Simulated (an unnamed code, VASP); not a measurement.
## Zr2NO2: VASP beside the unnamed code

One calculation is typed for both programs; each brings its own data sets. How far apart do they land? The cell is taken from a series of runs on this material, whose earlier steps may have relaxed, scaled, displaced or heated it; both programs get it as it stands.

Method: plane waves, with VASP 6.6.1 beside it; LDA, in the unnamed code.

### 1. The structure

The cell holds 5 atoms: 1 N, 2 Zr and 2 O. Its edges and angles: a = 3.211 Å, b = 3.211 Å, c = 32.600 Å, α = 90.0°, β = 90.0°, γ = 120.0°. Vacuum lies along c.

### 2. VASP: zone-centre phonons, LDA

Second derivatives magnify differences that forces hide, and they need a tight electronic threshold.

Lines of VASP's logs that name or quote its potential files are left out.

Contents of INCAR:

```
SYSTEM = Zr2NO2
PREC = Accurate
ENCUT = 600
EDIFF = 1E-08
NELM = 120
ISMEAR = 1
SIGMA = 0.15
LREAL = .FALSE.
ALGO = Normal
GGA = PW92
NBANDS = 26
LASPH = .TRUE.
LORBIT = 11
LWAVE = .FALSE.
LCHARG = .FALSE.
ISIF = 2
IBRION = 8
GGA_COMPAT = .FALSE.
NELMDL = -8
KPAR = 2
```

Contents of POSCAR:

```
Zr2NO2
1.0
    3.2106202781      0.0000000000      0.0000000000
   -1.6053101391      2.7804787227      0.0000000000
    0.0000000000      0.0000000000     32.6000000000
N Zr O
1 2 2
Direct
    0.0000000000      0.0000000000      0.3067484663
    0.3333333333      0.6666666667      0.3476674171
    0.6666666667      0.3333333333      0.2658295156
    0.6666666667      0.3333333333      0.3770165889
    0.3333333333      0.6666666667      0.2364803438
```

Contents of KPOINTS:

```
Automatic mesh
0
Gamma
12 12 1
0 0 0
```

Potentials, in the order of the species: N, Zr_sv and O (LDA family, release 64).

Command:

```console
$ mpirun -np 2 vasp_std
```

Numbers of over 12 decimals in the logs are rounded to 6 here.

Output:

```text
[banner, memory and clock lines left out]
running    2 mpi-ranks, on    1 nodes
 distrk:  each k-point on    1 cores,    2 groups
 distr:  one band on    1 cores,    1 groups

 POSCAR found type information on POSCAR N ZrO
 POSCAR found :  3 types and       5 ions
|                                                                             |
|               ----> ADVICE to this user running VASP <----                  |
|                                                                             |
|     You enforced a specific xc type in the INCAR file but a different       |
|     [... a line on the potential file left out ...]
|     I HOPE YOU KNOW WHAT YOU ARE DOING!                                     |
|                                                                             |

 LDA part: xc-table for (Slater(with rela. corr.)+PW92), standard interpolation
 POSCAR, INCAR and KPOINTS ok, starting setup
 FFT: planning ... GRIDC
 FFT: planning ... GRID_SOFT
 FFT: planning ... GRID
 WAVECAR not read
 entering main loop
       N       E                     dE             d eps       ncg     rms          rms(c)
DAV:   1     0.469202183458E+03    0.46920E+03   -0.20730E+04  1148   0.141E+03
DAV:   2    -0.292336875735E+01   -0.47213E+03   -0.46343E+03  1328   0.371E+02
DAV:   3    -0.583409715204E+02   -0.55418E+02   -0.55035E+02  1404   0.123E+02
DAV:   4    -0.613732443979E+02   -0.30323E+01   -0.30270E+01  1636   0.273E+01
DAV:   5    -0.615115707861E+02   -0.13833E+00   -0.13831E+00  1480   0.384E+00
DAV:   6    -0.615132907548E+02   -0.17200E-02   -0.17199E-02  1462   0.562E-01
DAV:   7    -0.615133582546E+02   -0.67500E-04   -0.67499E-04  1464   0.861E-02
DAV:   8    -0.615133594482E+02   -0.11935E-05   -0.11932E-05  1518   0.141E-02    0.363E+01
DAV:   9    -0.528280050301E+02    0.86854E+01   -0.60354E+01  1130   0.448E+01    0.164E+01
DAV:  10    -0.525461904042E+02    0.28181E+00   -0.59880E+00  1186   0.144E+01    0.869E+00
DAV:  11    -0.524470156749E+02    0.99175E-01   -0.69466E-01  1356   0.522E+00    0.105E+00
DAV:  12    -0.524415303703E+02    0.54853E-02   -0.76280E-02  1508   0.185E+00    0.634E-01
DAV:  13    -0.524381257133E+02    0.34047E-02   -0.13319E-02  1224   0.945E-01    0.385E-01
DAV:  14    -0.524375564673E+02    0.56925E-03   -0.20514E-03  1164   0.342E-01    0.898E-02
[...]
DAV:  24    -0.524396939406E+02   -0.63288E-05   -0.20948E-07  1040   0.142E-03    0.451E-04
DAV:  25    -0.524396966967E+02   -0.27561E-05   -0.82092E-08  1018   0.105E-03    0.284E-04
DAV:  26    -0.524396975391E+02   -0.84244E-06   -0.25819E-09   902   0.503E-04    0.112E-04
DAV:  27    -0.524396980195E+02   -0.48038E-06    0.37039E-09   812   0.266E-04    0.709E-05
DAV:  28    -0.524396981993E+02   -0.17980E-06    0.70701E-09   562   0.115E-04    0.530E-05
DAV:  29    -0.524396983219E+02   -0.12258E-06    0.69964E-09   554   0.115E-04    0.265E-05
DAV:  30    -0.524396983609E+02   -0.39027E-07    0.72630E-09   548   0.779E-05    0.168E-05
DAV:  31    -0.524396983654E+02   -0.44656E-08    0.74692E-09   524   0.347E-05
   1 F= -.52439698E+02 E0= -.52437811E+02  d E =-.566191E-02
 Linear response reoptimize wavefunctions to high precision
DAV:   1    -0.524396983717E+02   -0.63283E-08    0.75016E-09   544   0.230E-05
DAV:   2    -0.524396983717E+02    0.29104E-10    0.75108E-09   518   0.977E-06
DAV:   3    -0.524396983717E+02   -0.43656E-10    0.75197E-09   510   0.546E-06
 Linear response DOF=           6
 Linear response progress:
  Degree of freedom:   1/  6
       N       E                     dE             d eps       ncg     rms          rms(c)
RMM:   1    -0.237110365234E+00   -0.23711E+00    0.13980E-02  4888   0.205E+00
RMM:   2    -0.225418100099E+00    0.11692E-01   -0.24648E-02  4488   0.523E-01    0.190E-01
RMM:   3    -0.226698265843E+00   -0.12802E-02   -0.35709E-03  4477   0.214E-01    0.967E-02
RMM:   4    -0.227891536903E+00   -0.11933E-02   -0.94237E-04  4425   0.131E-01    0.247E-02
RMM:   5    -0.228071809856E+00   -0.18027E-03   -0.32738E-04  5117   0.505E-02    0.981E-03
[...]
RMM:   3    -0.628346501413E+00   -0.22930E-02   -0.36520E-02  8020   0.701E-01    0.110E-01
RMM:   4    -0.630591689128E+00   -0.22452E-02   -0.13409E-02  9651   0.315E-01    0.553E-02
RMM:   5    -0.631098850397E+00   -0.50716E-03   -0.97903E-04  9578   0.117E-01    0.182E-02
RMM:   6    -0.631036770600E+00    0.62080E-04   -0.17844E-04 10052   0.560E-02    0.311E-03
RMM:   7    -0.631020268629E+00    0.16502E-04   -0.69206E-05 10027   0.289E-02    0.277E-03
RMM:   8    -0.631005060691E+00    0.15208E-04   -0.39405E-05 10164   0.168E-02    0.121E-03
RMM:   9    -0.631007078417E+00   -0.20177E-05   -0.25814E-05 10467   0.102E-02    0.329E-04
RMM:  10    -0.631011692002E+00   -0.46136E-05   -0.16877E-05 10480   0.621E-03    0.329E-04
RMM:  11    -0.631012270617E+00   -0.57862E-06   -0.10639E-05 10657   0.402E-03    0.360E-04
RMM:  12    -0.631010471564E+00    0.17991E-05   -0.76968E-06 10287   0.293E-03    0.729E-04
RMM:  13    -0.631012960150E+00   -0.24886E-05   -0.54858E-06  9864   0.222E-03    0.396E-04
RMM:  14    -0.631016121529E+00   -0.31614E-05   -0.38097E-06 10113   0.170E-03    0.183E-04
RMM:  15    -0.631017899885E+00   -0.17784E-05   -0.29138E-06 10053   0.128E-03    0.139E-04
[...]
RMM:   4    -0.879424476575E+00   -0.28347E-02   -0.15870E-02  2247   0.376E-01    0.878E-02
RMM:   5    -0.879962124681E+00   -0.53765E-03   -0.14214E-03  2453   0.129E-01    0.631E-02
RMM:   6    -0.880017181214E+00   -0.55057E-04   -0.41776E-04  2316   0.767E-02    0.180E-02
RMM:   7    -0.879994158097E+00    0.23023E-04   -0.62284E-05  2319   0.450E-02    0.685E-03
RMM:   8    -0.879991193190E+00    0.29649E-05   -0.11234E-04  2495   0.220E-02    0.321E-03
RMM:   9    -0.879975235969E+00    0.15957E-04   -0.43553E-05  2523   0.135E-02    0.197E-03
RMM:  10    -0.879980554984E+00   -0.53190E-05   -0.14522E-05  2494   0.855E-03    0.136E-03
RMM:  11    -0.879989364842E+00   -0.88099E-05   -0.57429E-06  2443   0.564E-03    0.790E-04
RMM:  12    -0.879994817210E+00   -0.54524E-05   -0.59940E-07  2412   0.474E-03    0.605E-04
RMM:  13    -0.879994040476E+00    0.77673E-06   -0.18634E-06  2480   0.293E-03    0.285E-04
RMM:  14    -0.879995229808E+00   -0.11893E-05   -0.11264E-06  2572   0.186E-03    0.190E-04
[...]
RMM:  20    -0.879997707774E+00   -0.67210E-07    0.14688E-07  2449   0.255E-04    0.193E-05
RMM:  21    -0.879997757877E+00   -0.50103E-07    0.58443E-07  2503   0.189E-04    0.825E-06
RMM:  22    -0.879997760237E+00   -0.23601E-08    0.15909E-07  2464   0.143E-04    0.746E-06
RMM:  23    -0.879997785205E+00   -0.24969E-07    0.23375E-07  2552   0.104E-04    0.380E-06
RMM:  24    -0.879997821590E+00   -0.36384E-07    0.83832E-08  2447   0.809E-05    0.184E-06
RMM:  25    -0.879997828045E+00   -0.64550E-08    0.11310E-07  2533   0.617E-05    0.156E-06
RMM:  26    -0.879997841651E+00   -0.13606E-07    0.86137E-08  2526   0.474E-05    0.817E-07
RMM:  27    -0.879997843754E+00   -0.21022E-08    0.70121E-08  2536   0.366E-05    0.920E-07
 first order change of Fermi-energy   0.49702E+01
 force on displaced ion       2 direction 3 :  -0.000   0.000 -28.520
 Linear response progress:
  Degree of freedom:   5/  6
       N       E                     dE             d eps       ncg     rms          rms(c)
RMM:   1    -0.370499028629E+00   -0.37050E+00    0.14499E-01  8857   0.314E+00
RMM:   2    -0.352825134181E+00    0.17674E-01   -0.24279E-02  7463   0.682E-01    0.277E-01
RMM:   3    -0.354708249793E+00   -0.18831E-02   -0.51133E-03  8130   0.272E-01    0.146E-01
RMM:   4    -0.356455504759E+00   -0.17473E-02   -0.11667E-03  7916   0.163E-01    0.308E-02
RMM:   5    -0.356731447791E+00   -0.27594E-03   -0.44394E-04  9163   0.659E-02    0.122E-02
RMM:   6    -0.356711708166E+00    0.19740E-04   -0.59138E-05  9405   0.243E-02    0.740E-03
RMM:   7    -0.356654990791E+00    0.56717E-04   -0.38108E-05  9280   0.132E-02    0.182E-03
RMM:   8    -0.356670903755E+00   -0.15913E-04   -0.30121E-05  9693   0.734E-03    0.113E-03
RMM:   9    -0.356678317364E+00   -0.74136E-05   -0.13461E-05 10000   0.384E-03    0.569E-04
RMM:  10    -0.356682213939E+00   -0.38966E-05   -0.91813E-06  9808   0.214E-03    0.455E-04
RMM:  11    -0.356680391696E+00    0.18222E-05   -0.48920E-06  9826   0.131E-03    0.621E-05
RMM:  12    -0.356679853063E+00    0.53863E-06   -0.34188E-06 10396   0.739E-04    0.148E-04
RMM:  13    -0.356679852800E+00    0.26241E-09   -0.20539E-06 10499   0.389E-04    0.162E-04
RMM:  14    -0.356680023173E+00   -0.17037E-06   -0.12701E-06  9817   0.237E-04    0.193E-04
RMM:  15    -0.356680102505E+00   -0.79332E-07   -0.57450E-07  8803   0.182E-04    0.133E-04
RMM:  16    -0.356680123322E+00   -0.20817E-07   -0.52345E-07  8001   0.234E-04    0.104E-04
RMM:  17    -0.356680044789E+00    0.78533E-07   -0.32864E-07  8291   0.170E-04    0.188E-04
RMM:  18    -0.356679961059E+00    0.83730E-07   -0.30431E-07  8792   0.812E-05    0.164E-04
RMM:  19    -0.356679926412E+00    0.34647E-07   -0.13132E-07  8232   0.729E-05    0.126E-04
RMM:  20    -0.356679878713E+00    0.47699E-07   -0.13310E-07  8378   0.631E-05    0.904E-05
RMM:  21    -0.356679844929E+00    0.33784E-07   -0.39755E-08  8694   0.402E-05    0.734E-05
RMM:  22    -0.356679837718E+00    0.72108E-08   -0.54209E-08  9495   0.229E-05    0.685E-05
 first order change of Fermi-energy  -0.17114E-03
 force on displaced ion       4 direction 1 :  -6.925   0.003   0.002
 Linear response progress:
  Degree of freedom:   6/  6
       N       E                     dE             d eps       ncg     rms          rms(c)
RMM:   1    -0.405161499550E+00   -0.40516E+00    0.14592E-01  2143   0.302E+00
RMM:   2    -0.388402153937E+00    0.16759E-01   -0.23299E-02  1756   0.689E-01    0.428E-01
RMM:   3    -0.389389120369E+00   -0.98697E-03   -0.55326E-03  1912   0.274E-01    0.222E-01
RMM:   4    -0.390247938563E+00   -0.85882E-03   -0.15465E-03  1762   0.184E-01    0.868E-02
RMM:   5    -0.390395204362E+00   -0.14727E-03   -0.60664E-04  2132   0.847E-02    0.262E-02
RMM:   6    -0.390157389221E+00    0.23782E-03   -0.17220E-04  2176   0.406E-02    0.125E-02
RMM:   7    -0.390015942212E+00    0.14145E-03   -0.39554E-05  2193   0.217E-02    0.643E-03
RMM:   8    -0.389968634319E+00    0.47308E-04   -0.34348E-05  2272   0.115E-02    0.333E-03
RMM:   9    -0.389930046651E+00    0.38588E-04   -0.18507E-05  2163   0.782E-03    0.133E-03
RMM:  10    -0.389927975354E+00    0.20713E-05   -0.26051E-05  2321   0.398E-03    0.907E-04
RMM:  11    -0.389888386722E+00    0.39589E-04   -0.81831E-06  2173   0.522E-03    0.815E-04
RMM:  12    -0.389885554500E+00    0.28322E-05   -0.53339E-06  2291   0.203E-03    0.297E-04
RMM:  13    -0.389878501614E+00    0.70529E-05   -0.40828E-06  2247   0.141E-03    0.191E-04
RMM:  14    -0.389877263019E+00    0.12386E-05   -0.35445E-07  2289   0.104E-03    0.232E-04
RMM:  15    -0.389875992899E+00    0.12701E-05   -0.52066E-07  2269   0.687E-04    0.105E-04
RMM:  16    -0.389875779467E+00    0.21343E-06   -0.26816E-06  2442   0.368E-04    0.955E-05
RMM:  17    -0.389875498897E+00    0.28057E-06    0.61516E-07  2109   0.336E-04    0.590E-05
RMM:  18    -0.389875505001E+00   -0.61037E-08   -0.52498E-07  2433   0.137E-04    0.285E-05
RMM:  19    -0.389875519816E+00   -0.14815E-07    0.12809E-08  2157   0.123E-04    0.776E-06
RMM:  20    -0.389875462197E+00    0.57619E-07   -0.35547E-07  2210   0.799E-05    0.530E-06
RMM:  21    -0.389875400311E+00    0.61886E-07    0.25654E-09  2126   0.818E-05    0.471E-06
RMM:  22    -0.389875400084E+00    0.22740E-09   -0.21670E-08  2243   0.471E-05    0.508E-06
 first order change of Fermi-energy  -0.34847E+01
 force on displaced ion       4 direction 3 :   0.000   0.000 -14.889
 Linear response finished
```

(Continued in part 2 of 2.)

[Lines on the potential files, build, host, timing and source positions are cut from VASP's logs without a mark.]

[Logs are printed without paths, hosts, clocks, repeated set-up lines and the standing remarks that a program may print on its own settings, such as how far it seeks lower states.]

[Hosts, paths, dates, database ids (printed as entryN), source tags and the programs' standing remarks are cut or masked in the printed files.]

[VASP runs that did not converge can be left out without a line of their own.]
